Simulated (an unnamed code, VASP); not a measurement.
**MoSe (linear Mo-Se chain) in two plane-wave programs**

Aim: how closely do two programs agree when they are given the same cell, functional and k mesh? The structure shown is the end of the unnamed-code relaxation below.

Calculated with the unnamed code; plane waves, with VASP 6.6.1 beside it; PBE.

### Step 1. Set-up

The cell holds 2 atoms: 1 Mo and 1 Se. Cell: a = 7.500 Å, b = 7.500 Å, c = 4.825 Å, α = 90.0°, β = 90.0°, γ = 90.0°. Vacuum lies along a and b. The structure's axis is c.

### Step 2. The unnamed code: relaxation, PBE

The unnamed code runs on its default PAW (the set named soft_2) files.

This run makes the geometry at which the two programs are then compared.

The input, input.yaml:

```yaml
crystal:
  lattice:
    - [7.5, 0.0, 0.0]
    - [0.0, 7.5, 0.0]
    - [0.0, 0.0, 5.3156]
  atoms:
    - { symbol: Mo, position: [0.5, 0.5, 0.0], spin: 3.0 }
    - { symbol: Se, position: [0.5, 0.5, 0.5] }
magnetization:
  spin_polarized: true
kpoints:
  mp_grid: { grid: [1, 1, 16] }
scf:
  occupations: { method: fermi_dirac, width: 0.05 }
hamiltonian:
  xc: pbe
relax:
  cell: { fix: [a, b, alpha, beta, gamma] }
  max_steps: 60
```

Started as:

```
> dft run input.yaml --threads 4 --pin off --max-ram 8192MiB --backend cpu --events-out ev --progress --plain --runs-dir out
```

Numbers of over 12 decimals in the logs are rounded to 6 here.

Log:

```text
Engine: dft, aarch64-unknown-linux-gnu
Pseudopotentials: kind: paw
Pseudopotential: Mo, paw, valence charge 14, recommended cutoff 420 eV (normal), Mo.paw
Pseudopotential: Se, paw, valence charge 16, recommended cutoff 420 eV (normal), Se.paw
Functional definition: PBE
  parameter kappa = 0.804
  parameter beta = 0.066725
  exchange = pbe_x(kappa = kappa, mu = beta*pi^2/3)
  correlation = pbe_c(beta = beta)
Crystal: 2 atoms, lattice volume = 299.002 Å³
Basis set: ecut = 420 eV, 5913 PW (Γ), exchange–correlation on 108×108×72 points (8 copies of the dense FFT grid, shifted against one another)
Bands: 21, of which v1, the nominal top of the filled ones, is band 15 counted from 1 (14 counted from 0)
Symmetry: 16 space group operations
Space group: P4/mmm (ITA 123), of the structure as read, at distance tolerance 6.7e-5 Å
Magnetic group: BNS 123.339 (UNI 999), of the structure as read, at distance tolerance 6.7e-5 Å
k-points: 9 of 16
Non-local potential: Mo, projectors of the file, l = 0: 3, l = 1: 2, l = 2: 2, l = 3: 1
Non-local potential: Se, projectors of the file, l = 0: 2, l = 1: 2, l = 2: 3, l = 3: 1
PAW form: soft (Blöchl's): semilocal exchange-correlation on the pseudo side does not see the compensation charge
PAW one-centre angular grid: Mo, 590 points (default); XC on 64 Gauss nodes
PAW one-centre angular grid: Se, 590 points (default); XC on 64 Gauss nodes
Initial density: superposition of atomic densities (neutral atoms: chi_scale 0, normalization atom)
Starting moments: Σ|m| = 3 μB on 1 of 2 sites
Initial wavefunctions: pseudopotential atomic-orbital guess
Functional: x = pbe(κ = 0.804, μ = 0.219515), c = pbe(β = 0.066725)
SCF iter   1: F=—  HF=-10421.107340 eV  |F-HF|=—  |Δ(HF+E_count)|=         —  Δρ=1.67e-2 (↑9.99e-3 ↓1.67e-2)  dr2=3.57e0  dr2_m=2.10e-1  M=3.999 μB ∫|m|=4.080 μB  β_m=0.30  ethr=3.10e-3  ⟨swp⟩=6.0  Hψ=1716  notcnv=0
Mixer restart at iter 1: flushing history
preconditioner: auto → Resta (q_TF=auto, 1.860 Å⁻¹)  ε∞=3.4  [insulator: Δε(μ)=0.259 eV  Ē_g=4.429 eV  σ=0.050 eV  W_gap=0.76  n_scr=30 (ndim 8)  ℏωp=6.8 eV  f_vac=0.658  D(μ)=2.41/eV (n_scr^D=10)  ε∞_Penn≈3.4  vacuum switching on, ρ_ref=1.4e-3 e/Å³]
spin=Collinear: Resta preconditioning applied to the charge; magnetization (m = ρ↑ − ρ↓) channel mixes plain (no charge-response kernel on spin).
SCF iter   2: F=—  HF=-10420.930882 eV  |F-HF|=—  |Δ(HF+E_count)|=   1.76e-1  Δρ=1.04e-2 (↑7.67e-3 ↓1.04e-2)  dr2=5.70e-1  dr2_m=1.70e-1  M=4.000 μB ∫|m|=4.196 μB  β_m=0.41  ethr=3.10e-3  ⟨swp⟩=2.6  Hψ=739  notcnv=0  defer=2
preconditioner: auto → LDOS  [metal: Δε(μ)=0.281 eV  Ē_g=6.022 eV  σ=0.050 eV  W_gap=0.50  n_scr=30 (ndim 8)  ℏωp=7.4 eV  f_vac=0.664  D(μ)=1.29/eV (n_scr^D=4)]
spin=Collinear: LDOS preconditioning applied to the charge; magnetization (m = ρ↑ − ρ↓) channel mixes plain (no charge-response kernel on spin).
SCF iter   3: F=—  HF=-10421.109422 eV  |F-HF|=—  |Δ(HF+E_count)|=   1.79e-1  Δρ=5.31e-3 (↑5.31e-3 ↓4.55e-3)  dr2=4.40e-2  dr2_m=5.74e-2  M=4.000 μB ∫|m|=4.370 μB  β_m=0.64  ethr=1.90e-3  ⟨swp⟩=2.2  Hψ=648  notcnv=0  defer=2
SCF iter   4: F=—  HF=-10421.278234 eV  |F-HF|=—  |Δ(HF+E_count)|=         —  Δρ=1.85e-3 (↑1.85e-3 ↓1.45e-3)  dr2=2.45e-3  dr2_m=7.10e-3  M=4.000 μB ∫|m|=4.634 μB  β_m=0.64  ethr=1.47e-4  ⟨swp⟩=3.0  Hψ=696  notcnv=0  defer=2
Mixer restart at iter 4: flushing history
SCF iter   5: F=—  HF=-10421.278935 eV  |F-HF|=—  |Δ(HF+E_count)|=   7.01e-4  Δρ=7.47e-4 (↑7.08e-4 ↓7.47e-4)  dr2=2.35e-4  dr2_m=1.40e-3  M=4.000 μB ∫|m|=4.659 μB  β_m=0.76  ethr=8.18e-6  ⟨swp⟩=2.0  Hψ=794  notcnv=0  defer=2
SCF iter   6: F=—  HF=-10421.279195 eV  |F-HF|=—  |Δ(HF+E_count)|=   2.60e-4  Δρ=2.56e-4 (↑2.56e-4 ↓1.91e-4)  dr2=7.41e-5  dr2_m=1.31e-4  M=4.000 μB ∫|m|=4.682 μB  β_m=0.75  ethr=7.83e-7  ⟨swp⟩=2.1  Hψ=724  notcnv=0  defer=2
SCF iter   7: F=—  HF=-10421.279122 eV  |F-HF|=—  |Δ(HF+E_count)|=   7.32e-5  Δρ=3.87e-5 (↑3.51e-5 ↓3.87e-5)  dr2=4.32e-7  dr2_m=3.57e-6  M=4.000 μB ∫|m|=4.689 μB  β_m=0.86  ethr=2.47e-7  ⟨swp⟩=2.0  Hψ=687  notcnv=0  defer=2
SCF iter   8: F=—  HF=-10421.279068 eV  |F-HF|=—  |Δ(HF+E_count)|=   5.45e-5  Δρ=6.21e-6 (↑6.21e-6 ↓3.84e-6)  dr2=6.63e-8  dr2_m=5.79e-8  M=4.000 μB ∫|m|=4.691 μB  β_m=0.86  ethr=1.44e-9  ⟨swp⟩=3.0  Hψ=733  notcnv=0  defer=2
SCF iter   9: F=-10421.279068 eV  HF=-10421.279068 eV  |F-HF|=1.52e-8  |Δ(HF+E_count)|=   9.27e-8  Δρ=1.43e-6 (↑1.43e-6 ↓6.97e-7)  dr2=1.83e-8  dr2_m=1.33e-9  M=4.000 μB ∫|m|=4.692 μB  ethr=2.21e-10  ⟨swp⟩=2.2  Hψ=1325  notcnv=0
SCF 1 converged in 9 iterations: F = -10421.279068 eV  dr2 = 1.83e-8
  greatest PAW one-centre occupation: 1.000 electrons in one spin orbital (limit 2), on the Se atom at site 1 (counted from 0), in its partial waves of l = 2
[...]
Crystal: 2 atoms, lattice volume = 269.850 Å³
Basis set: ecut = 420 eV, 5265 PW (Γ), exchange–correlation on 108×108×72 points (8 copies of the dense FFT grid, shifted against one another)
iter 1 solved again at ethr=6.06e-5 eV; its pass at ethr=3.10e-3 eV (dr2=1.82e-2 eV) is discarded
SCF iter   1: F=—  HF=-10421.817985 eV  |F-HF|=—  |Δ(HF+E_count)|=         —  Δρ=2.43e-3 (↑2.09e-3 ↓2.43e-3)  dr2=1.85e-2  dr2_m=9.14e-3  M=4.000 μB ∫|m|=4.328 μB  β_m=0.30  ethr=6.06e-5  ⟨swp⟩=1.6  Hψ=2483  notcnv=0
preconditioner: auto → LDOS  [metal: Δε(μ)=0.461 eV  Ē_g=6.908 eV  σ=0.050 eV  W_gap=0.50  n_scr=38 (ndim 8)  ℏωp=7.8 eV  f_vac=0.680  D(μ)=1.25/eV (n_scr^D=4)]
spin=Collinear: LDOS preconditioning applied to the charge; magnetization (m = ρ↑ − ρ↓) channel mixes plain (no charge-response kernel on spin).
SCF iter   2: F=—  HF=-10421.833168 eV  |F-HF|=—  |Δ(HF+E_count)|=   1.52e-2  Δρ=1.69e-3 (↑1.50e-3 ↓1.69e-3)  dr2=6.92e-3  dr2_m=4.94e-3  M=4.000 μB ∫|m|=4.330 μB  β_m=0.54  ethr=6.06e-5  ⟨swp⟩=2.1  Hψ=549  notcnv=0
SCF iter   3: F=—  HF=-10421.845538 eV  |F-HF|=—  |Δ(HF+E_count)|=   1.24e-2  Δρ=3.68e-4 (↑3.68e-4 ↓3.19e-4)  dr2=2.51e-4  dr2_m=2.44e-4  M=4.000 μB ∫|m|=4.333 μB  β_m=0.59  ethr=2.31e-5  ⟨swp⟩=2.3  Hψ=643  notcnv=0
SCF iter   4: F=—  HF=-10421.845623 eV  |F-HF|=—  |Δ(HF+E_count)|=   8.47e-5  Δρ=1.05e-4 (↑1.05e-4 ↓9.78e-5)  dr2=6.12e-5  dr2_m=1.52e-5  M=4.000 μB ∫|m|=4.333 μB  β_m=0.62  ethr=8.37e-7  ⟨swp⟩=2.0  Hψ=712  notcnv=0
SCF iter   5: F=—  HF=-10421.845647 eV  |F-HF|=—  |Δ(HF+E_count)|=   2.44e-5  Δρ=1.95e-5 (↑1.77e-5 ↓1.95e-5)  dr2=1.22e-6  dr2_m=1.43e-7  M=4.000 μB ∫|m|=4.333 μB  β_m=0.76  ethr=2.04e-7  ⟨swp⟩=2.0  Hψ=642  notcnv=0
SCF iter   6: F=—  HF=-10421.845652 eV  |F-HF|=—  |Δ(HF+E_count)|=   4.89e-6  Δρ=4.16e-6 (↑4.16e-6 ↓3.76e-6)  dr2=5.53e-8  dr2_m=1.12e-8  M=4.000 μB ∫|m|=4.334 μB  β_m=0.81  ethr=4.07e-9  ⟨swp⟩=2.0  Hψ=681  notcnv=0
SCF iter   7: F=-10421.845653 eV  HF=-10421.845653 eV  |F-HF|=1.12e-9  |Δ(HF+E_count)|=   2.36e-7  Δρ=7.26e-7 (↑7.26e-7 ↓5.47e-7)  dr2=1.51e-9  dr2_m=2.39e-10  M=4.000 μB ∫|m|=4.334 μB  ethr=1.84e-10  ⟨swp⟩=2.7  Hψ=1369  notcnv=0
SCF 3 converged in 7 iterations: F = -10421.845653 eV  dr2 = 1.51e-9
relax step   3: F+E_penalty+E_count = -10421.84565256 eV  Δ(F+E_penalty+E_count) = -1.524e-1 eV  max|allowed force component| = 2.161e-28 eV/Å  Δτ_max = 0.0000 Å  P = +0.164 GPa  Ω = 269.850 Å³  energy of the carried Pulay correction = +6.831e-4 eV  fix = [a, b, alpha, beta, gamma]  reactions: a -0.011, b -0.011 GPa  (7 SCF iters, dr2 threshold 2.00e-7 eV, accepted)
[...]
relax step   4: F+E_penalty+E_count = -10421.84792838 eV  Δ(F+E_penalty+E_count) = -2.276e-3 eV  max|allowed force component| = 2.682e-29 eV/Å  Δτ_max = 0.0000 Å  P = -0.015 GPa  Ω = 271.381 Å³  energy of the carried Pulay correction = +6.458e-4 eV  fix = [a, b, alpha, beta, gamma]  reactions: a -0.010, b -0.010 GPa  (5 SCF iters, dr2 threshold 2.00e-7 eV, accepted)
[...]
relax step   5: F+E_penalty+E_count = -10421.84729334 eV  Δ(F+E_penalty+E_count) = +6.350e-4 eV  max|allowed force component| = 9.466e-30 eV/Å  Δτ_max = 0.0000 Å  P = -0.015 GPa  Ω = 271.381 Å³  fix = [a, b, alpha, beta, gamma]  reactions: a -0.010, b -0.010 GPa  stress off target by 2.67e-2 GPa on what of the cell is left free  SCF on the basis re-selected at this cell (its energy is not comparable with the rows above)  (6 SCF iters)
basis re-selected at this cell: Δ(F+E_penalty+E_count) = +6.350e-4 eV, ΔP = -0.000 GPa vs the last step (what re-selecting the basis moved, of the pressure what is left beyond the Pulay correction that the steps carried, after the strain that the cell walked since its last selection, with what the two solves' SCF thresholds leave and, on support functions, any second-order correction that the steps lacked; it is no m [...]
SCF converged after 6 iterations
Magnetization: 4.0000 μB (17.0000 up, 13.0000 down)
Absolute magnetization: 4.3374 μB (∫|ρ↑−ρ↓|, with the PAW one-centre terms)
Spin contamination: 0.0691 ħ² per cell (⟨S²⟩ above its minimum at these occupations)
Per-site moments (μB) at R_I (Å): [(2.470066, 0.995064), (-0.118077, 0.995064)]
Free energy (F): -10421.847293 eV
Harris-Foulkes:  -10421.847293 eV  (|F-HF|=1.46e-11)
Internal energy: -10421.838595 eV  (E = F + TS)
E sigma→0 (E₀):  -10421.842944 eV
Entropy (-TS):   -0.008698 eV (-4.349 meV/atom)
Fermi energy:    -1.810649 eV
--- Per-component energies (eV) ---
  E_band       = -908.217037
  E_kinetic    = 557.040940
  E_local      = -7910.715147  (includes V_loc(G=0)·N_el)
  E_nonlocal   = -448.228860
  E_hartree    = 3571.224127
  E_xc         = -283.830632
  E_vxc        = -321.731510  (∫ρ·V_xc dr)
  E_paw        = -5114.331347  (= ΣΔE_a)
  E_vpaw       = 72.969825  (= ΣTr[D̂ρ^β])
  E_aug_tail   = -0.000550  (compensation charges beyond the density's cutoff)
  E_ewald      = -792.997127
  E_smearing   = -0.008698  (= −TS)
  E_closure    = -0.000000  (closes the sum)
  Σ components = -10421.847293   (vs F -10421.847293, Δ=0.00e0)
--- Forces (eV/Å), atoms counted from 1 ---
  atom   1  Mo     0.00000000    -0.00000000     0.00000000
  atom   2  Se     0.00000000     0.00000000     0.00000000
  max |Σ_I F_I| component: 3.16e-29 eV/Å
--- Stress (GPa, compression-positive) ---
       -0.009814       0.000000       0.000000
        0.000000      -0.009814       0.000000
        0.000000       0.000000      -0.026684
  P = ⅓ Tr σ = -0.0154 GPa (-0.154 kbar)
--- Relaxed structure (4 steps of the walk, 4 accepted, 1 SCFs on fresh bases) ---
  F+E_penalty+E_count = -10421.84729334 eV   max|allowed force component| = 9.466e-30 eV/Å   (the final SCF, on the basis selected at the relaxed cell)
  cell:  # Å, volume = 271.3811 Å³
    - [7.5, 0.0, 0.0]
    - [0.0, 7.5, 0.0]
    - [0.0, 0.0, 4.824554]
  atoms:
    - { symbol: Mo, position: [0.5, 0.5, 0.0] }
    - { symbol: Se, position: [0.5, 0.5, 0.5] }
```

It took 7.7 s on 4 threads of Arm Neoverse V2, shared host; peak memory 0.61 GiB.

The column dr2 measures how far the density is from self-consistency, as an energy; F and HF (Harris–Foulkes) agree once it is small.

### Step 3. VASP: single point, PBE

The same cell, functional, mesh and smearing now go to VASP, with its own data sets.

Lines of VASP's logs that name or quote its potential files are left out.

The input, INCAR:

```
SYSTEM = MoSe
PREC = Accurate
ENCUT = 500
EDIFF = 1E-06
NELM = 200
ISMEAR = -1
SIGMA = 0.05
LREAL = .FALSE.
ALGO = Normal
GGA = PE
NBANDS = 19
ISPIN = 2
MAGMOM = 2.47 -0.12
LASPH = .TRUE.
LMAXMIX = 4
LORBIT = 11
LWAVE = .FALSE.
LCHARG = .FALSE.
ISIF = 2
GGA_COMPAT = .FALSE.
```

The input, POSCAR:

```
MoSe
1.0
    7.5000000000      0.0000000000      0.0000000000
    0.0000000000      7.5000000000      0.0000000000
    0.0000000000      0.0000000000      4.8245536947
Mo Se
1 1
Direct
    0.5000000000      0.5000000000      0.0000000000
    0.5000000000      0.5000000000      0.5000000000
```

The input, KPOINTS:

```
Automatic mesh
0
Gamma
1 1 16
0 0 0
```

Potentials, in the order of the species: Mo_sv and Se (PBE family, release 64).

Started as:

```
> mpirun -np 1 vasp_std
```

Log:

```text
[banner, memory and clock lines left out]
running    1 mpi-ranks, on    1 nodes
 distrk:  each k-point on    1 cores,    1 groups
 distr:  one band on    1 cores,    1 groups

 POSCAR found type information on POSCAR MoSe
 POSCAR found :  2 types and       2 ions
 LDA part: xc-table for (Slater+PW92), standard interpolation
 POSCAR, INCAR and KPOINTS ok, starting setup
 FFT: planning ... GRIDC
 FFT: planning ... GRID_SOFT
 FFT: planning ... GRID
 WAVECAR not read
 entering main loop
       N       E                     dE             d eps       ncg     rms          rms(c)
DAV:   1     0.679058862944E+02    0.67906E+02   -0.96059E+03   972   0.710E+02
DAV:   2    -0.385036563983E+01   -0.71756E+02   -0.68948E+02   968   0.147E+02
DAV:   3    -0.109253384779E+02   -0.70750E+01   -0.67364E+01   880   0.342E+01
DAV:   4    -0.110646977007E+02   -0.13936E+00   -0.13882E+00   803   0.484E+00
DAV:   5    -0.110666653893E+02   -0.19677E-02   -0.19672E-02   814   0.584E-01    0.980E+00
DAV:   6    -0.110541483072E+02    0.12517E-01   -0.30431E+00   727   0.101E+01    0.451E+00
DAV:   7    -0.111270850589E+02   -0.72937E-01   -0.28325E-01   693   0.321E+00    0.262E+00
DAV:   8    -0.112007471954E+02   -0.73662E-01   -0.66673E-02   735   0.147E+00    0.940E-01
DAV:   9    -0.111959127778E+02    0.48344E-02   -0.97400E-03   720   0.555E-01    0.272E-01
DAV:  10    -0.111981423264E+02   -0.22295E-02   -0.34014E-03   708   0.265E-01    0.122E-01
DAV:  11    -0.111993181864E+02   -0.11759E-02   -0.81558E-04   714   0.132E-01    0.605E-02
DAV:  12    -0.111997878274E+02   -0.46964E-03   -0.37907E-04   687   0.907E-02    0.360E-02
DAV:  13    -0.112000870391E+02   -0.29921E-03   -0.23402E-04   687   0.679E-02    0.176E-02
DAV:  14    -0.112001242573E+02   -0.37218E-04   -0.63188E-05   684   0.363E-02    0.100E-02
DAV:  15    -0.112002378862E+02   -0.11363E-03   -0.68845E-05   702   0.377E-02    0.618E-03
DAV:  16    -0.112003494357E+02   -0.11155E-03   -0.21598E-05   702   0.203E-02    0.293E-03
DAV:  17    -0.112004013550E+02   -0.51919E-04   -0.41322E-06   653   0.790E-03    0.146E-03
DAV:  18    -0.112004530624E+02   -0.51707E-04   -0.15145E-05   636   0.113E-02    0.737E-04
DAV:  19    -0.112004590247E+02   -0.59623E-05   -0.12758E-06   624   0.368E-03    0.445E-04
DAV:  20    -0.112004598606E+02   -0.83589E-06   -0.85749E-08   606   0.111E-03
   1 F= -.11200460E+02 E0= -.11196111E+02  d E =-.869776E-02  mag=     4.0000
```

[end of part 1 of 2]

[Lines on the potential files, build, host, timing and source positions are cut from VASP's logs without a mark.]

[Logs are printed without paths, hosts, clocks, repeated set-up lines and the standing remarks that a program may print on its own settings, such as how far it seeks lower states.]

[Hosts, paths, dates, database ids (printed as entryN), source tags and the programs' standing remarks are cut or masked in the printed files.]

[VASP runs that did not converge can be left out without a line of their own.]
